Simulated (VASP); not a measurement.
Calculation: LDA (Ceperley-Alder, Perdew-Zunger), VASP's LDA PAW potentials (set 64) (plane waves; VASP).

VASP input:

### INCAR
```
SYSTEM = TiSi2
PREC = Accurate; ENCUT = 400; LREAL = .FALSE.
LASPH = .TRUE.; ICHARG = 11
EDIFF = 1E-7; NELM = 100; ALGO = Normal
LMAXMIX = 4
ISMEAR = 0; SIGMA = 0.05
LWAVE = .FALSE.; LCHARG = .FALSE.; LORBIT = 11
```

**KPOINTS**
```
k-points along high-symmetry lines
8
Line-mode
Reciprocal
  0.000000   0.000000   0.000000 ! GAMMA
 -0.500000   0.500000   0.000000 ! Y

 -0.500000   0.500000   0.000000 ! Y
 -0.267048   0.732952   0.000000 ! C_0

  0.267048   0.267048   0.000000 ! SIGMA_0
  0.000000   0.000000   0.000000 ! GAMMA

  0.000000   0.000000   0.000000 ! GAMMA
  0.000000   0.000000   0.500000 ! Z

  0.000000   0.000000   0.500000 ! Z
  0.267048   0.267048   0.500000 ! A_0

 -0.267048   0.732952   0.500000 ! E_0
 -0.500000   0.500000   0.500000 ! T

 -0.500000   0.500000   0.500000 ! T
 -0.500000   0.500000   0.000000 ! Y

  0.000000   0.000000   0.000000 ! GAMMA
  0.000000   0.500000   0.000000 ! S

  0.000000   0.500000   0.000000 ! S
  0.000000   0.500000   0.500000 ! R

  0.000000   0.500000   0.500000 ! R
  0.000000   0.000000   0.500000 ! Z

  0.000000   0.000000   0.500000 ! Z
 -0.500000   0.500000   0.500000 ! T
```

**POSCAR**
```
TiSi2
1
    1.7434102033    -6.6245753894    -0.0000000000
    1.7434102033     6.6245753894     0.0000000000
    0.0000000000     0.0000000000     3.5315584884
Ti Si
2 4
Direct
  0.8974974772   0.1025025228   0.7500000000
  0.1025025228   0.8974974772   0.2500000000
  0.5598996790   0.4401003210   0.7500000000
  0.4401003210   0.5598996790   0.2500000000
  0.2493681021   0.7506318979   0.7500000000
  0.7506318979   0.2493681021   0.2500000000
```

POTCAR, in this order: Ti_sv Si (LDA.64 set). Program: vasp_std. Read from the step before: CHGCAR.

What VASP printed:

**OUTCAR**
```
 ion  position               nearest neighbor table
   1  0.897  0.103  0.750-   4 2.54   4 2.54   4 2.54   4 2.54   5 2.63   5 2.63   6 2.63   6 2.63
                             3 2.77   3 2.77
   2  0.103  0.897  0.250-   3 2.54   3 2.54   3 2.54   3 2.54   6 2.63   6 2.63   5 2.63   5 2.63
                             4 2.77   4 2.77
   3  0.560  0.440  0.750-   4 2.37   4 2.37   2 2.54   2 2.54   2 2.54   2 2.54   1 2.77   1 2.77
                             5 3.06   5 3.06   6 3.08   6 3.08
   4  0.440  0.560  0.250-   3 2.37   3 2.37   1 2.54   1 2.54   1 2.54   1 2.54   2 2.77   2 2.77
                             6 3.06   6 3.06   5 3.08   5 3.08
   5  0.249  0.751  0.750-   6 2.48   6 2.48   6 2.48   6 2.48   1 2.63   1 2.63   2 2.63   2 2.63
                             3 3.06   3 3.06   4 3.08   4 3.08
   6  0.751  0.249  0.250-   5 2.48   5 2.48   5 2.48   5 2.48   2 2.63   2 2.63   1 2.63   1 2.63
                             4 3.06   4 3.06   3 3.08   3 3.08
  LATTYP: Found a base centered orthorhombic cell.
 ALAT       =     3.4868204066
 B/A-ratio  =     3.7997800958
 C/A-ratio  =     1.0128306241
 Subroutine PRICEL returns:
 Original cell was already a primitive cell.
 Subroutine GETGRP returns: Found  8 space group operations
The static configuration has the point symmetry C_2h.
 The point group associated with its full space group is D_2h.
The dynamic configuration has the point symmetry C_2h.
 Subroutine INISYM returns: Found  8 space group operations
   k-points           NKPTS =     88   k-points in BZ     NKDIM =     88   number of bands    NBANDS=     24
...
```

File OSZICAR:
```
       N       E                     dE             d eps       ncg     rms          rms(c)
DAV:   1     0.346308132504E+03    0.34631E+03   -0.17395E+04  4232   0.151E+03
DAV:   2     0.345577271167E+01   -0.34285E+03   -0.33976E+03  4256   0.447E+02
DAV:   3    -0.394745797107E+02   -0.42930E+02   -0.42475E+02  7776   0.126E+02
DAV:   4    -0.423198340982E+02   -0.28453E+01   -0.28341E+01  5496   0.316E+01
DAV:   5    -0.425168438159E+02   -0.19701E+00   -0.19698E+00  6704   0.701E+00
DAV:   6    -0.425187057327E+02   -0.18619E-02   -0.18618E-02  5488   0.830E-01
DAV:   7    -0.425187689252E+02   -0.63193E-04   -0.63192E-04  6656   0.130E-01
DAV:   8    -0.425187697774E+02   -0.85216E-06   -0.85229E-06  5504   0.140E-02
DAV:   9    -0.425187698086E+02   -0.31220E-07   -0.30489E-07  5600   0.242E-03
   1 F= -.42518770E+02 E0= -.42518064E+02  d E =-.141203E-02
```

OUTCAR:
```
 val. band max:       11.1906894384   @ k =   0.0000   0.0000   0.2857

 cond. band min:      11.2160431626   @ k =   0.0000   0.0000   0.3571



 k-point     1 :       0.0000    0.0000    0.0000
  band No.  band energies     occupation
      1     -45.0174      2.00000
      2     -45.0040      2.00000
      3     -21.7853      2.00000
      4     -21.7442      2.00000
      5     -21.7367      2.00000
      6     -21.7195      2.00000
      7     -21.7090      2.00000
      8     -21.6715      2.00000
      9      -2.3101      2.00000
     10       0.1190      2.00000
     11       2.2553      2.00000
     12       7.4572      2.00000
     13       7.7571      2.00000
     14       7.9975      2.00000
     15       8.3543      2.00000
     16       8.4434      2.00000
     17       8.7468      2.00000
     18       8.9414      2.00000
     19       8.9733      2.00000
     20      11.4166      0.00000
     21      11.8025      0.00000
     22      11.8635      0.00000
     23      11.8693      0.00000
     24      12.3651      0.00000

 k-point     2 :      -0.0714    0.0714    0.0000
  band No.  band energies     occupation
      1     -45.0173      2.00000
      2     -45.0041      2.00000
      3     -21.7849      2.00000
      4     -21.7441      2.00000
      5     -21.7367      2.00000
      6     -21.7195      2.00000
      7     -21.7090      2.00000
      8     -21.6719      2.00000
      9      -2.2944      2.00000
     10       0.0480      2.00000
     11       2.3491      2.00000
     12       7.4643      2.00000
     13       7.7596      2.00000
     14       7.9957      2.00000
     15       8.1366      2.00000
     16       8.4418      2.00000
     17       8.6744      2.00000
     18       8.9490      2.00000
     19       9.1849      2.00000
     20      11.4113      0.00000
     21      11.8089      0.00000
     22      11.8444      0.00000
     23      11.8602      0.00000
     24      12.3065      0.00000

...
```

This TiSi2 is a metal: bands cross the Fermi level, and the printed "val. band max" and "cond. band min" are only the sampled levels just below and above it, not the edges of a gap.

The density is held fixed in this step and the k-points lie only along lines, which don't sample the whole zone, so its total energy, stress and Fermi level aren't to be used.

The structure comes from a computed database's TiSi2 entry (Cmcm); how it stands against other phases isn't given here. It was relaxed first.
